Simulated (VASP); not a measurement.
# Rh in VASP: relaxation of the atoms with r2SCAN

Aim: the relaxation of the atoms of Rh with r2SCAN.

Program: VASP 6.6.1. These are calculated values, not measurements. Logs are shortened: lines on timing, memory, paths and dates and some standing lists are left out, and cuts for length are marked.

## Step 1: The cell of the first run

The cell holds a slab with vacuum, 7 atoms: a = 2.687 Å, b = 2.687 Å, c = 29.164 Å, α = 90.00°, β = 90.00°, γ = 120.00°.

## Step 2: Relaxation of the atoms, r2SCAN

POSCAR reads:

```
Rh
1.0
    2.6870057685      0.0000000000      0.0000000000
   -1.3435028843      2.3270152556      0.0000000000
    0.0000000000      0.0000000000     29.1635861375
Rh
7
Selective dynamics
Direct
    0.0000000000      0.0000000000      0.2743146869  T T T
    0.3333333333      0.6666666667      0.3495431246  T T T
    0.6666666667      0.3333333333      0.4247715623  T T T
    0.0000000000      0.0000000000      0.5000000000  F F F
    0.3333333333      0.6666666667      0.5752284377  T T T
    0.6666666667      0.3333333333      0.6504568754  T T T
    0.0000000000      0.0000000000      0.7256853131  T T T
```

INCAR.step1 reads:

```
SYSTEM = Rh
  ALGO = Normal
  DIPOL = 0.5 0.5 0.500
  EDIFF = 1E-4
  ENCUT = 520
  GGA = PE
  IDIPOL = 3
  ISMEAR = 1
  KPAR = 8
  LASPH = .TRUE.
  LCHARG = .FALSE.
  LDIPOL = .TRUE.
  LREAL = .FALSE.
  LWAVE = .TRUE.
  NELM = 60
  PREC = Accurate
  SIGMA = 0.1
```

INCAR.step2 reads:

```
SYSTEM = Rh
  ALGO = Normal
  DIPOL = 0.5 0.5 0.500
  EDIFF = 1E-7
  EDIFFG = -0.01
  ENCUT = 520
  IBRION = 2
  IDIPOL = 3
  ISIF = 2
  ISMEAR = 1
  ISTART = 1
  KPAR = 8
  LASPH = .TRUE.
  LCHARG = .FALSE.
  LDIPOL = .TRUE.
  LMIXTAU = .TRUE.
  LREAL = .FALSE.
  LWAVE = .FALSE.
  METAGGA = R2SCAN
  NELM = 60
  NSW = 60
  PREC = Accurate
  SIGMA = 0.1
```

KPOINTS reads:

```
k-points
0
G
  18 18 1
  0 0 0
```

Potentials or basis: VASP PAW PBE potentials, release 64 (Rh_pv).

Started as:

```
$ cat potpaw_PBE.64/Rh_pv/POTCAR > POTCAR
$ cp INCAR.step1 INCAR
$ mpirun -np 8 vasp_std > vasp.out
$ cp INCAR.step2 INCAR
$ mpirun -np 8 vasp_std > vasp.out
```

OUTCAR:

```text
SYSTEM = Rh
   EDIFF = 1E-7
   EDIFFG = -0.01
   ENCUT = 520
   IBRION = 2
   ISIF = 2
   ISMEAR = 1
   ISTART = 1
   LASPH = .TRUE.
   LREAL = .FALSE.
   METAGGA = R2SCAN
   NELM = 60
   NSW = 60
   PREC = Accurate

 ion  position               nearest neighbor table
   1  0.000  0.000  0.274-   2 2.69   2 2.69   2 2.69
   2  0.333  0.667  0.350-   3 2.69   3 2.69   1 2.69   1 2.69   1 2.69   3 2.69
   3  0.667  0.333  0.425-   2 2.69   2 2.69   4 2.69   4 2.69   4 2.69   2 2.69
   4  0.000  0.000  0.500-   3 2.69   5 2.69   5 2.69   3 2.69   3 2.69   5 2.69
   5  0.333  0.667  0.575-   6 2.69   6 2.69   4 2.69   4 2.69   4 2.69   6 2.69
   6  0.667  0.333  0.650-   5 2.69   5 2.69   7 2.69   7 2.69   7 2.69   5 2.69
   7  0.000  0.000  0.726-   6 2.69   6 2.69   6 2.69

  LATTYP: Found a hexagonal cell.
 ALAT       =     2.6870057685
 C/A-ratio  =    10.8535629061

  Lattice vectors:

 A1 = (   2.6870057685,   0.0000000000,   0.0000000000)
 A2 = (  -1.3435028843,   2.3270152556,   0.0000000000)
 A3 = (   0.0000000000,   0.0000000000,  29.1635861375)

Analysis of symmetry for initial positions (statically):
=====================================================================
 Subroutine PRICEL returns:
 Original cell was already a primitive cell.

 Routine SETGRP: Setting up the symmetry group for a
 hexagonal supercell.

 Subroutine GETGRP returns: Found 12 space group operations
 (whereof 12 operations were pure point group operations)
 out of a pool of 24 trial point group operations.

The static configuration has the point symmetry D_3d.

Analysis of symmetry for dynamics (positions and initial velocities):
=====================================================================
 Subroutine PRICEL returns:
 Original cell was already a primitive cell.

 Routine SETGRP: Setting up the symmetry group for a
 hexagonal supercell.

 Subroutine GETGRP returns: Found 12 space group operations
 (whereof 12 operations were pure point group operations)
 out of a pool of 24 trial point group operations.

The dynamic configuration has the point symmetry D_3d.

Analysis of constrained symmetry for selective dynamics:
=====================================================================
 Subroutine PRICEL returns:
[... 172 lines left out ...]

  FORCE on cell =-STRESS in cart. coord.  units (eV):
  Direction    XX          YY          ZZ          XY          YZ          ZX
  --------------------------------------------------------------------------------------
  -------------------------------------------------------------------------------------
  Total       -2.3763599     -2.3763599     -1.4842427      0.0000000      0.0000000      0.0000000
  in kB      -20.8792090    -20.8792090    -13.0408755      0.0000000      0.0000000      0.0000000
  external PRESSURE =     -18.2664312 kB  Pullay stress =       0.0000000 kB
[... 104 lines left out ...]
  FREE ENERGIE OF THE ION-ELECTRON SYSTEM (eV)
  ---------------------------------------------------
  free  energy   TOTEN  =      -167.2205266440 eV

  energy  without entropy=     -167.2232050642  energy(sigma->0) =     -167.22141945

[... ionic steps 4 to 8 ...]

--------------------------------------- Ionic step        9  -------------------------------------------

 number of electron     105.0000004 magnetization

------------------------ aborting loop because EDIFF is reached ----------------------------------------
[... 38 lines left out ...]
 number of electron     105.0000004 magnetization

------------------------ aborting loop because EDIFF is reached ----------------------------------------

 vacuum level on the upper side and lower side of the slab       (xc-potential included)        -0.006        -0.006

  FORCE on cell =-STRESS in cart. coord.  units (eV):
  Direction    XX          YY          ZZ          XY          YZ          ZX
  --------------------------------------------------------------------------------------
  -------------------------------------------------------------------------------------
  Total       -1.8486051     -1.8486051     -0.0353080      0.0000000      0.0000000     -0.0000000
  in kB      -16.2422422    -16.2422422     -0.3102235      0.0000000      0.0000000     -0.0000000
  external PRESSURE =     -10.9315693 kB  Pullay stress =       0.0000000 kB
[... 22 lines left out ...]
  FREE ENERGIE OF THE ION-ELECTRON SYSTEM (eV)
  ---------------------------------------------------
  free  energy   TOTEN  =      -167.2214063747 eV

  energy  without entropy=     -167.2239703585  energy(sigma->0) =     -167.22226104

 dipolmoment           0.000000      0.000000      0.000000 electrons x Angstroem

--------------------------------------- Ionic step       11  -------------------------------------------

 number of electron     105.0000004 magnetization

 dipolmoment           0.000000      0.000000     -0.000000 electrons x Angstroem

 Free energy of the ion-electron system (eV)
  ---------------------------------------------------
  ext. energy  EPLUGINS =         0.00000000
  ---------------------------------------------------
  free energy    TOTEN  =      -167.22141487 eV

  energy without entropy =     -167.22399708  energy(sigma->0) =     -167.22227561

 E-fermi :   3.7741     XC(G=0):  -8.5849

 val. band max:        3.7707179174   @ k =   0.2222   0.1667   0.0000
 cond. band min:       3.7767961431   @ k =   0.1111   0.0556   0.0000
 fundamental gap:      0.0060782257
 Fermi energy:         3.7740649126

 k-point     1 :       0.0000    0.0000    0.0000
  band No.  band energies     occupation
      1     -44.8013      2.00000
      2     -44.7421      2.00000
      3     -44.5038      2.00000
      4     -44.3230      2.00000
      5     -44.1903      2.00000
      6     -44.1903      2.00000
[... 1573 lines left out ...]
     62       9.5513      0.00000
     63      10.4369      0.00000

 [... further k-points ...]

------------------------ aborting loop because EDIFF is reached ----------------------------------------

 vacuum level on the upper side and lower side of the slab       (xc-potential included)         0.013         0.013

  FORCE on cell =-STRESS in cart. coord.  units (eV):
  Direction    XX          YY          ZZ          XY          YZ          ZX
  --------------------------------------------------------------------------------------
  -------------------------------------------------------------------------------------
  Total       -1.8485253     -1.8485253     -0.0422151      0.0000000     -0.0000000      0.0000000
  in kB      -16.2415408    -16.2415408     -0.3709109      0.0000000     -0.0000000      0.0000000
  external PRESSURE =     -10.9513308 kB  Pullay stress =       0.0000000 kB
[... 22 lines left out ...]
  FREE ENERGIE OF THE ION-ELECTRON SYSTEM (eV)
  ---------------------------------------------------
  free  energy   TOTEN  =      -167.2214148717 eV

  energy  without entropy=     -167.2239970785  energy(sigma->0) =     -167.22227561

 reached required accuracy - stopping structural energy minimisation

 vacuum level on the upper side and lower side of the slab         8.921         8.921
```

OSZICAR.step1:

```text
N       E                     dE             d eps       ncg     rms          rms(c)
DAV:   1     0.128114623012E+04    0.12811E+04   -0.67746E+04  5470   0.172E+03
DAV:   2    -0.115916130889E+02   -0.12927E+04   -0.12592E+04  5007   0.535E+02
DAV:   3    -0.515009897108E+02   -0.39909E+02   -0.37750E+02  5261   0.996E+01
DAV:   4    -0.525237749292E+02   -0.10228E+01   -0.98544E+00  5270   0.135E+01
[... 10 lines left out ...]
DAV:  15    -0.492150839645E+02   -0.62981E-02   -0.10132E-02  5316   0.687E-01    0.141E+00
DAV:  16    -0.492011720568E+02    0.13912E-01   -0.42886E-02  5069   0.109E+00    0.396E-01
DAV:  17    -0.491997723762E+02    0.13997E-02   -0.30238E-03  5138   0.432E-01    0.128E-01
DAV:  18    -0.491996819888E+02    0.90387E-04   -0.12589E-03  4439   0.176E-01    0.116E-01
DAV:  19    -0.491996155566E+02    0.66432E-04   -0.53050E-04  2973   0.145E-01
   1 F= -.49199616E+02 E0= -.49200103E+02  d E =0.146261E-02
```

Run time: 33 min. Hardware: 8 MPI ranks of Intel Xeon 6975P-C (Granite Rapids), shared host; peak memory 0.55 GiB.

Results:

| Property | Result |
| --- | --- |
| Free energy | -167.2214 eV |
| Energy gained by relaxing | 2.5 meV/atom |
| Ionic steps | 11 |
| Band gap on the k mesh | zero (an odd number of electrons rules out a gap without spin polarisation) |

The path:
```tsv
step	energy change (eV)	largest force on free atoms (eV/Å)	pressure (GPa)
1	0.0000	0.3242	-1.83
2	-0.0143	0.1301	-1.54
3	-0.0167	0.0715	-1.34
4	-0.0172	0.0228	-1.32
5	-0.0172	0.0243	-1.32
6	-0.0173	0.0193	-1.29
7	-0.0175	0.0154	-1.21
8	-0.0175	0.0256	-1.03
9	-0.0176	0.0149	-1.10
10	-0.0176	0.0113	-1.09
11	-0.0176	0.0040	-1.10
```

Final structure:
```yaml
crystal:
  lattice:
    - [2.68701, 0.00000, 0.00000]
    - [-1.34350, 2.32702, 0.00000]
    - [0.00000, 0.00000, 29.16359]
  atoms:
    - { symbol: Rh, position: [0.00000, 0.00000, 0.27560] }
    - { symbol: Rh, position: [0.33333, 0.66667, 0.34949] }
    - { symbol: Rh, position: [0.66667, 0.33333, 0.42414] }
    - { symbol: Rh, position: [0.00000, 0.00000, 0.50000] }
    - { symbol: Rh, position: [0.33333, 0.66667, 0.57586] }
    - { symbol: Rh, position: [0.66667, 0.33333, 0.65051] }
    - { symbol: Rh, position: [0.00000, 0.00000, 0.72440] }
```

Caveat: the PAW data sets were made with another functional, which shifts forces and pressure a little.
